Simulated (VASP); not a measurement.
Calculation: LDA (Ceperley-Alder, Perdew-Zunger), VASP's LDA PAW potentials (set 64) (plane waves; VASP).

VASP ran on this input.

### POSCAR
```
Ag2O
1
    4.3644519858    -0.0000000000     0.0000000000
   -0.0000000000     4.3644519858     0.0000000000
    0.0000000000    -0.0000000000     4.3644519858
Ag O
4 2
Direct
  0.7500000000   0.2500000000   0.7500000000
  0.2500000000   0.7500000000   0.7500000000
  0.7500000000   0.7500000000   0.2500000000
  0.2500000000   0.2500000000   0.2500000000
  0.0000000000   1.0000000000   0.0000000000
  0.5000000000   0.5000000000   0.5000000000
```

KPOINTS:
```
Automatic mesh
0
Gamma
5 5 5
0 0 0
```

INCAR:
```
SYSTEM  =  Ag2O
PREC  =  Accurate; ENCUT  =  620; LREAL  =  .FALSE.
LASPH  =  .TRUE.
EDIFF  =  1E-6; NELM  =  100; ALGO  =  Normal
LMAXMIX  =  4
ISMEAR  =  0; SIGMA  =  0.05
IBRION  =  2; NSW  =  40; ISIF  =  3
EDIFFG  =  -0.02; PSTRESS  =  300
LWAVE  =  .FALSE.; LCHARG  =  .FALSE.
```

POTCAR, in this order: Ag O (LDA.64 set). Program: vasp_std.

Output of the run:

### OSZICAR
```
       N       E                     dE             d eps       ncg     rms          rms(c)
DAV:   1     0.462822512237E+03    0.46282E+03   -0.33327E+04   660   0.196E+03
DAV:   2    -0.485527065787E+01   -0.46768E+03   -0.45372E+03   725   0.426E+02
DAV:   3    -0.295331746989E+02   -0.24678E+02   -0.24493E+02   727   0.101E+02
DAV:   4    -0.297836370146E+02   -0.25046E+00   -0.25015E+00   719   0.107E+01
DAV:   5    -0.297859187898E+02   -0.22818E-02   -0.22810E-02   781   0.952E-01    0.379E+01
DAV:   6    -0.255239140360E+02    0.42620E+01   -0.22238E+01   785   0.397E+01    0.206E+01
DAV:   7    -0.254172470858E+02    0.10667E+00   -0.20000E+00   666   0.121E+01    0.136E+01
DAV:   8    -0.254471458329E+02   -0.29899E-01   -0.85829E-01   712   0.503E+00    0.334E+00
DAV:   9    -0.253694142665E+02    0.77732E-01   -0.22970E-01   816   0.336E+00    0.952E-01
DAV:  10    -0.253688003769E+02    0.61389E-03   -0.48678E-02   715   0.129E+00    0.341E-01
DAV:  11    -0.253685636714E+02    0.23671E-03   -0.81792E-04   707   0.196E-01    0.108E-01
DAV:  12    -0.253685310195E+02    0.32652E-04   -0.23649E-04   732   0.915E-02    0.700E-02
DAV:  13    -0.253685304995E+02    0.52006E-06   -0.10491E-05   682   0.211E-02    0.448E-03
DAV:  14    -0.253685306131E+02   -0.11361E-06   -0.83320E-07   384   0.849E-03
   1 F= -.98017132E+01 E0= -.98017132E+01  d E =-.980171E+01
```

### OUTCAR
```
------------------------ aborting loop because EDIFF is reached ----------------------------------------
  FORCE on cell =-STRESS in cart. coord.  units (eV):
  Direction    XX          YY          ZZ          XY          YZ          ZX
  --------------------------------------------------------------------------------------
  Total       15.5555742     15.5555742     15.5555742     -0.0000000     -0.0000000     -0.0000000
  in kB      299.7833221    299.7833221    299.7833221     -0.0000000     -0.0000000     -0.0000000
  external PRESSURE =      -0.2166779 kB  Pullay stress =     300.0000000 kB
  volume of cell :       83.14
      direct lattice vectors                 reciprocal lattice vectors
     4.364451986  0.000000000  0.000000000     0.229123840  0.000000000  0.000000000
     0.000000000  4.364451986  0.000000000     0.000000000  0.229123840  0.000000000
     0.000000000  0.000000000  4.364451986     0.000000000  0.000000000  0.229123840
  FREE ENERGIE OF THE ION-ELECTRON SYSTEM (eV)
  ---------------------------------------------------
  free  energy   TOTEN  =       -25.3685306131 eV

  energy  without entropy=      -25.3685306131  energy(sigma->0) =      -25.36853061
  enthalpy is  TOTEN    =        -9.8017131602 eV   P V=       15.5668174528

 reached required accuracy - stopping structural energy minimisation
```
(Selected blocks of OUTCAR.)

The compound is Ag2O in the cuprite structure. It was relaxed first under an external pressure of 30 GPa.
